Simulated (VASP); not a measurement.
Method: LDA (Ceperley-Alder, Perdew-Zunger), VASP's LDA PAW potentials (set 64) (plane waves; VASP 6.6.1).

Gaps are without spin-orbit coupling.

**Question.** Order these relaxed crystals by band gap, smallest first: C, C2/m (12) (graphite layers in ABC stacking); InP, F-43m (216); BN, R3m (160); BN, P6_3mc (186).

**Answer.** C, C2/m (12) (no gap: a semimetal, whose bands touch at points that k-meshes and symmetry lines easily miss), InP, F-43m (216) (0.60 eV), BN, R3m (160) (3.94 eV), BN, P6_3mc (186) (4.91 eV)
